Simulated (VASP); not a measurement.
A convergence study with VASP on TlBr (CsCl type): one setting is varied, all else stays as given below, so the limit is that of these other settings. The cell's lengths are 1 % over those of the tabulated start and one atom is moved, so it is off equilibrium.

```xyz
2
Lattice="4.0299 0.0000 0.0000 0.0000 4.0299 0.0000 0.0000 0.0000 4.0299" Properties=species:S:1:pos:R:3 pbc="T T T"
Tl     0.0000     0.0000     0.0000
Br     2.0756     2.0149     2.0149
```

The numbers are results of PBE GGA, VASP's PBE PAW potentials (set 64) (plane waves; VASP), not measurements. The tightest run used: 1000 eV cut-off, 7×7×7 Γ-centred mesh, Gaussian smearing of 0.050 eV, potentials Tl_d Br.

Unless said otherwise, spin-orbit coupling is left out, though it shifts the bands of the heavy elements here. Gaps are read on the run's mesh, which can miss a band edge.

**Question.** The settings run are ENCUT = 150; ENCUT = 200; ENCUT = 250; ENCUT = 300; ENCUT = 350; ENCUT = 400; ENCUT = 450; ENCUT = 500; ENCUT = 550; ENCUT = 600; ENCUT = 650; ENCUT = 700; ENCUT = 750; ENCUT = 800; ENCUT = 850; ENCUT = 1000. From which on does the energy per atom stay within 0.005 eV/atom of the tightest run?

**Answer.** From ENCUT = 250 on: it is off by 0.0020 there and by no more than 0.005 in any finer run, while ENCUT = 200 is off by 0.0426.
| setting | E (eV/atom) | pressure (GPa) | gap on the mesh (eV) | plane waves | difference judged (eV/atom) |
|---|---|---|---|---|---|
| ENCUT = 150 | -2.1327 | -80.64 | 2.415 | 283 | 0.6393 |
| ENCUT = 200 | -2.7294 | -9.61 | 2.354 | 441 | 0.0426 |
| ENCUT = 250 | -2.7740 | 0.08 | 2.349 | 600 | 0.0020 |
| ENCUT = 300 | -2.7732 | 0.10 | 2.350 | 787 | 0.0012 |
| ENCUT = 350 | -2.7712 | 0.07 | 2.350 | 985 | 0.0009 |
| ENCUT = 400 | -2.7720 | 0.29 | 2.350 | 1213 | 0.0000 |
| ENCUT = 450 | -2.7722 | 0.35 | 2.350 | 1433 | 0.0002 |
| ENCUT = 500 | -2.7721 | 0.33 | 2.350 | 1677 | 0.0001 |
| ENCUT = 550 | -2.7720 | 0.34 | 2.350 | 1935 | 0.0000 |
| ENCUT = 600 | -2.7721 | 0.36 | 2.350 | 2224 | 0.0000 |
| ENCUT = 650 | -2.7721 | 0.37 | 2.350 | 2517 | 0.0001 |
| ENCUT = 700 | -2.7721 | 0.37 | 2.350 | 2777 | 0.0000 |
| ENCUT = 750 | -2.7720 | 0.36 | 2.350 | 3076 | 0.0000 |
| ENCUT = 800 | -2.7720 | 0.36 | 2.350 | 3407 | 0.0000 |
| ENCUT = 850 | -2.7720 | 0.37 | 2.350 | 3743 | 0.0000 |
| ENCUT = 1000 | -2.7720 | 0.36 | 2.350 | 4725 | 0.0000 |

Left out are rungs that failed or repeat a setting and relaxations that didn't move; long series are thinned to 24 rows.

The compound is TlBr in the CsCl type structure. The cell was not relaxed at this level, it is distorted from the ideal structure.
